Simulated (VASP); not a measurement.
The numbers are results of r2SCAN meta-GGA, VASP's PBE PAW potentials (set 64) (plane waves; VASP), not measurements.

The input files of a VASP run:

POSCAR:
```
Si
1.0
 -3.3230471347   3.3230471347   3.3230471347
  3.3230471347  -3.3230471347   3.3230471347
  3.3230471347   3.3230471347  -3.3230471347
Si
8
Cartesian
  0.9931057340  -0.9931057340   2.3299414007
 -0.9931057340   0.9931057340   4.3161528687
  2.3299414007   0.9931057340  -0.9931057340
  4.3161528687  -0.9931057340   0.9931057340
  0.9931057340   0.9931057340   0.9931057340
  2.3299414007   2.3299414007   2.3299414007
 -0.9931057340   2.3299414007   0.9931057340
  0.9931057340   4.3161528687  -0.9931057340
```

File KPOINTS_OPT:
```
k-points along high-symmetry lines
10
Line-mode
Reciprocal
  0.000000   0.000000   0.000000 ! GAMMA
  0.500000  -0.500000   0.500000 ! H

  0.500000  -0.500000   0.500000 ! H
  0.000000   0.000000   0.500000 ! N

  0.000000   0.000000   0.500000 ! N
  0.000000   0.000000   0.000000 ! GAMMA

  0.000000   0.000000   0.000000 ! GAMMA
  0.250000   0.250000   0.250000 ! P

  0.250000   0.250000   0.250000 ! P
  0.500000  -0.500000   0.500000 ! H

  0.250000   0.250000   0.250000 ! P
  0.000000   0.000000   0.500000 ! N
```

### INCAR
```
LASPH = .TRUE.
ISMEAR = -5
METAGGA = R2SCAN
LCHARG = .FALSE.
ALGO = Normal
ENCUT = 400   # plane-wave cut-off (eV)
LEFG = .TRUE.
EDIFF = 1E-7
LORBIT = 11   # lm-projected
SYSTEM = Si
NEDOS = 601   # DOS grid
LMIXTAU = .TRUE.
NELM = 100
LWAVE = .FALSE.
LREAL = .FALSE.
ISIF = 2
PREC = Accurate
```

### KPOINTS
```
Automatic
0
gamma
 7 7 7
```

POTCAR, in this order: Si (PBE.64 set). Program: vasp_std.

The resulting files:

File OSZICAR:
```
       N       E                     dE             d eps       ncg     rms          rms(c)
DAV:   1     0.328533712086E+02    0.32853E+02   -0.11056E+04  1008   0.107E+03
DAV:   2    -0.683740862071E+02   -0.10123E+03   -0.94745E+02  1332   0.161E+02
DAV:   3    -0.732144479994E+02   -0.48404E+01   -0.47350E+01  1307   0.331E+01
DAV:   4    -0.732945732711E+02   -0.80125E-01   -0.79800E-01  1244   0.515E+00
DAV:   5    -0.732963803640E+02   -0.18071E-02   -0.18065E-02  1274   0.678E-01    0.117E+01
DAV:   6    -0.680176029066E+02    0.52788E+01   -0.54755E-01  1219   0.443E+00    0.785E+00
DAV:   7    -0.683150211746E+02   -0.29742E+00   -0.12322E+00  1143   0.609E+00    0.980E-01
DAV:   8    -0.679774459719E+02    0.33758E+00   -0.97507E-01  1088   0.558E+00    0.627E-01
DAV:   9    -0.683691427010E+02   -0.39170E+00   -0.15556E-01  1073   0.285E+00    0.593E-01
DAV:  10    -0.686996377451E+02   -0.33050E+00   -0.20445E-01  1088   0.297E+00    0.260E-01
DAV:  11    -0.686912788880E+02    0.83589E-02   -0.31015E-02  1188   0.132E+00    0.840E-02
DAV:  12    -0.686920913940E+02   -0.81251E-03   -0.55617E-03  1178   0.620E-01    0.400E-02
DAV:  13    -0.686936063582E+02   -0.15150E-02   -0.10411E-03  1201   0.223E-01    0.142E-02
DAV:  14    -0.686939180380E+02   -0.31168E-03   -0.54255E-04  1151   0.199E-01    0.184E-02
DAV:  15    -0.686939234920E+02   -0.54540E-05   -0.32447E-05  1249   0.357E-02    0.247E-02
DAV:  16    -0.686939355767E+02   -0.12085E-04   -0.94173E-07  1193   0.823E-03    0.251E-02
DAV:  17    -0.686939879247E+02   -0.52348E-04   -0.61429E-05  1103   0.698E-02    0.262E-02
DAV:  18    -0.686939976997E+02   -0.97750E-05   -0.14088E-05  1205   0.315E-02    0.279E-02
DAV:  19    -0.686939980318E+02   -0.33208E-06   -0.90520E-07  1233   0.705E-03    0.275E-02
DAV:  20    -0.686939979488E+02    0.82998E-07   -0.48055E-07  1128   0.645E-03
   1 F= -.68693998E+02 E0= -.68693998E+02  d E =0.000000E+00
       N       E                     dE             ncg
       N       E                     dE             ncg
       N       E                     dE             ncg
```

### OUTCAR
```
------------------------ aborting loop because EDIFF is reached ----------------------------------------
  FORCE on cell =-STRESS in cart. coord.  units (eV):
  Direction    XX          YY          ZZ          XY          YZ          ZX
  --------------------------------------------------------------------------------------
  Total       -0.0748549     -0.0748549     -0.0748549     -0.0000000      0.0000000      0.0000000
  in kB       -0.8170734     -0.8170734     -0.8170734     -0.0000000      0.0000000      0.0000000
  external PRESSURE =      -0.8170734 kB  Pullay stress =       0.0000000 kB
  volume of cell :      146.78
      direct lattice vectors                 reciprocal lattice vectors
    -3.323047135  3.323047135  3.323047135     0.000000000  0.150464312  0.150464312
     3.323047135 -3.323047135  3.323047135     0.150464312  0.000000000  0.150464312
     3.323047135  3.323047135 -3.323047135     0.150464312  0.150464312  0.000000000
 POSITION                                       TOTAL-FORCE (eV/Angst)
 -----------------------------------------------------------------------------------
      0.99311     -0.99311      2.32994        -0.004521      0.004521      0.004521
     -0.99311      0.99311      4.31615         0.004521     -0.004521     -0.004521
      2.32994      0.99311     -0.99311         0.004521     -0.004521      0.004521
      4.31615     -0.99311      0.99311        -0.004521      0.004521     -0.004521
      0.99311      0.99311      0.99311        -0.004521     -0.004521     -0.004521
      2.32994      2.32994      2.32994         0.004521      0.004521      0.004521
     -0.99311      2.32994      0.99311         0.004521      0.004521     -0.004521
      0.99311      4.31615     -0.99311        -0.004521     -0.004521      0.004521
 -----------------------------------------------------------------------------------
    total drift:                               -0.000000      0.000000      0.000000
  FREE ENERGIE OF THE ION-ELECTRON SYSTEM (eV)
  ---------------------------------------------------
  free  energy   TOTEN  =       -68.6939979488 eV

  energy  without entropy=      -68.6939979488  energy(sigma->0) =      -68.69399795

 total charge

# of ion       s       p       d       tot
------------------------------------------
    1        0.754   0.932   0.000   1.686
    2        0.754   0.932   0.000   1.686
    3        0.754   0.932   0.000   1.686
    4        0.754   0.932   0.000   1.686
    5        0.754   0.932   0.000   1.686
    6        0.754   0.932   0.000   1.686
    7        0.754   0.932   0.000   1.686
    8        0.754   0.932   0.000   1.686
--------------------------------------------------
tot          6.032   7.453   0.000  13.485
```
(Selected blocks of OUTCAR.)

OUTCAR:
```
 val. band max:        7.0434372465   @ k =  -0.4286   0.4286   0.4286

 cond. band min:       7.0636218643   @ k =  -0.4286   0.4286   0.4286


 Fermi energy:         7.0516198371

 k-point     1 :       0.0000    0.0000    0.0000
  band No.  band energies     occupation
      1      -6.2477      2.00000
      2      -1.6700      2.00000
      3      -1.3583      2.00000
      4      -1.3583      2.00000
      5      -1.3583      2.00000
      6       0.3301      2.00000
      7       0.3301      2.00000
      8       0.3301      2.00000
      9       1.8582      2.00000
     10       1.8582      2.00000
     11       2.8428      2.00000
     12       2.8428      2.00000
     13       2.8428      2.00000
     14       5.5006      2.00000
     15       5.5006      2.00000
     16       6.0861      2.00000
     17       8.9255      0.00000
     18       8.9255      0.00000
     19       8.9255      0.00000
     20      10.9983      0.00000
     21      10.9983      0.00000

 k-point     2 :       0.1429    0.0000    0.0000
  band No.  band energies     occupation
      1      -6.1169      2.00000
      2      -2.1512      2.00000
      3      -1.7999      2.00000
      4      -1.6419      2.00000
      5      -1.0748      2.00000
      6       0.1390      2.00000
      7       0.5566      2.00000
      8       0.8169      2.00000
      9       1.7243      2.00000
     10       2.1108      2.00000
     11       3.1986      2.00000
     12       3.3015      2.00000
     13       3.5260      2.00000
     14       4.9442      2.00000
     15       5.1611      2.00000
     16       5.8749      2.00000
     17       9.0162      0.00000
     18       9.4202      0.00000
     19       9.6331      0.00000
     20      10.0693      0.00000
     21      10.2443      0.00000

 k-point     3 :       0.2857    0.0000    0.0000
  band No.  band energies     occupation
      1      -5.7272      2.00000
      2      -3.1763      2.00000
      3      -2.1960      2.00000
...
```

The small gap between the band edges printed above comes from the 7×7×7 mesh alone. With the k-points along the high-symmetry lines included, no gap is left: at this level the phase is a metal.

The structure comes from a computed database's Si entry (Ia-3); how it stands against other phases isn't given here. It was relaxed first.
